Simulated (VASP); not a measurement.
All values below come from PBE GGA, VASP's PBE PAW potentials (set 64) (plane waves; VASP 6.6.1).

VASP ran on this input.

INCAR:
```
# general
SYSTEM =Si, (111) planes slid
PREC   =Normal
ENCUT  =400
LREAL  =Auto
LASPH  =T
SYMPREC=1E-4

# electronic loop
EDIFF  =1E-6
NELM   =100
NELMIN =4
ALGO   =Normal

# smearing
ISMEAR =0
SIGMA  =0.05

# functional
GGA    =PE

# output
LWAVE  =F
LCHARG =F
LORBIT =11
LVHAR  =T
```

KPOINTS:
```
Automatic mesh
0
Gamma
6 6 1
0 0 0
```

**POSCAR**
```
Si, (111) planes slid
1
    3.8402970000     0.0000000000     0.0000000000
   -1.9201480000     3.3257950000     0.0000000000
    0.0000000000     0.0000000000    18.8135360000
Si
12
Direct
  0.0000000000   0.0000000000   0.0001000000
  0.0000000000   0.0000000000   0.1251000000
  0.6666670000   0.3333330000   0.1667670000
  0.6666670000   0.3333330000   0.2917670000
  0.3333330000   0.6666670000   0.3334330000
  0.3333330000   0.6666670000   0.4584330000
  0.0000000000   0.0000000000   0.5001000000
  0.0000000000   0.0000000000   0.6251000000
  0.6666670000   0.3333330000   0.6667670000
  0.6666670000   0.3333330000   0.7917670000
  0.3333330000   0.6666670000   0.8334330000
  0.3333330000   0.6666670000   0.9584330000
```

POTCAR, in this order: Si (PBE.64 set). Program: vasp_std. Read from the step before: WAVECAR.

What will the output report for the number of irreducible k-points (NKPTS), largest plane-wave count, number of space-group operations, FFT grid (NGX, NGY, NGZ)?

number of irreducible k-points (NKPTS): 7
largest plane-wave count: 4380
number of space-group operations: 12
FFT grid (NGX, NGY, NGZ): 20 × 20 × 96

The cell is a supercell of perfect Si (diamond): despite its title, this is the zero-slip start of a series in which (111) planes are slid along <112>.
